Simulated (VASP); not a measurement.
OSZICAR of a VASP run on Li2S (antifluorite):

File OSZICAR:
```
       N       E                     dE             d eps       ncg     rms          rms(c)
DAV:   1     0.307806523304E+02    0.30781E+02   -0.57268E+03   580   0.116E+03
DAV:   2    -0.134894796071E+02   -0.44270E+02   -0.43197E+02   694   0.198E+02
DAV:   3    -0.215225972900E+02   -0.80331E+01   -0.79804E+01  1130   0.634E+01
DAV:   4    -0.220054690277E+02   -0.48287E+00   -0.48195E+00   934   0.207E+01
DAV:   5    -0.220246011497E+02   -0.19132E-01   -0.19124E-01  1010   0.309E+00    0.637E+00
DAV:   6    -0.177103443237E+02    0.43143E+01   -0.15035E+01   580   0.395E+01    0.209E+00
DAV:   7    -0.186933812420E+02   -0.98304E+00   -0.53092E+00   860   0.251E+01    0.277E+00
DAV:   8    -0.185488558361E+02    0.14453E+00   -0.94138E-01   806   0.747E+00    0.119E+00
DAV:   9    -0.199837058066E+02   -0.14348E+01   -0.23957E+00  1080   0.982E+00    0.236E+00
DAV:  10    -0.187071610804E+02    0.12765E+01   -0.48082E+01   580   0.236E+02    0.135E+00
DAV:  11    -0.189456377844E+02   -0.23848E+00   -0.37664E+00   584   0.274E+01    0.110E+00
DAV:  12    -0.186926909330E+02    0.25295E+00   -0.45120E-01   848   0.818E+00    0.119E+00
DAV:  13    -0.187969704484E+02   -0.10428E+00   -0.36896E-02   704   0.269E+00    0.928E-01
DAV:  14    -0.188039251833E+02   -0.69547E-02   -0.48903E-03   772   0.127E+00    0.721E-01
DAV:  15    -0.188289198972E+02   -0.24995E-01   -0.48916E-02   662   0.402E+00    0.381E-01
DAV:  16    -0.188240604107E+02    0.48595E-02   -0.19863E-03   642   0.552E-01    0.345E-01
DAV:  17    -0.188250696143E+02   -0.10092E-02   -0.37319E-03   596   0.105E+00    0.340E-01
DAV:  18    -0.188278774664E+02   -0.28079E-02   -0.16101E-02   644   0.210E+00    0.424E-01
DAV:  19    -0.188273072134E+02    0.57025E-03   -0.28236E-03   608   0.810E-01    0.413E-01
DAV:  20    -0.188260225680E+02    0.12846E-02   -0.16225E-03   632   0.299E-01    0.365E-01
DAV:  21    -0.188254187081E+02    0.60386E-03   -0.77485E-04   756   0.258E-01    0.355E-01
DAV:  22    -0.188256689781E+02   -0.25027E-03   -0.56639E-04   736   0.389E-01    0.297E-01
DAV:  23    -0.188254419009E+02    0.22708E-03   -0.32322E-04   712   0.253E-01    0.240E-01
DAV:  24    -0.188252591740E+02    0.18273E-03   -0.35856E-04   584   0.307E-01    0.197E-01
DAV:  25    -0.188250576479E+02    0.20153E-03   -0.56519E-05   688   0.774E-02    0.173E-01
DAV:  26    -0.188247026652E+02    0.35498E-03   -0.41385E-04   580   0.261E-01    0.927E-02
DAV:  27    -0.188246250072E+02    0.77658E-04   -0.31953E-04   592   0.169E-01    0.667E-02
DAV:  28    -0.188244362019E+02    0.18881E-03   -0.12328E-04   624   0.175E-01    0.543E-02
DAV:  29    -0.188245211022E+02   -0.84900E-04   -0.34689E-05   628   0.981E-02    0.370E-02
DAV:  30    -0.188245409335E+02   -0.19831E-04   -0.93187E-06  1030   0.286E-02    0.287E-02
DAV:  31    -0.188245927698E+02   -0.51836E-04   -0.80838E-06   584   0.543E-02    0.239E-02
DAV:  32    -0.188246817641E+02   -0.88994E-04   -0.61207E-05   584   0.152E-01    0.148E-02
DAV:  33    -0.188246941272E+02   -0.12363E-04   -0.48034E-06   606   0.431E-02    0.105E-02
DAV:  34    -0.188246942244E+02   -0.97173E-07   -0.96912E-07   726   0.125E-02
   1 F= -.18824694E+02 E0= -.18824694E+02  d E =0.000000E+00
       N       E                     dE             ncg
       N       E                     dE             ncg
       N       E                     dE             ncg
```

Problem. Which electronic solver shows in the log?

Solution. It is blocked Davidson (ALGO = Normal, or the opening steps of other solvers). The INCAR had ALGO = Normal.

Problem. Can the final energy be trusted as converged?

Solution. The calculation finished and met its thresholds. It stopped with EDIFF = 1E-7, NELM = 100 (TPSS meta-GGA, plane waves, VASP's PBE PAW potentials (set 64)).

The compound is Li2S in the antifluorite structure. It was relaxed first.
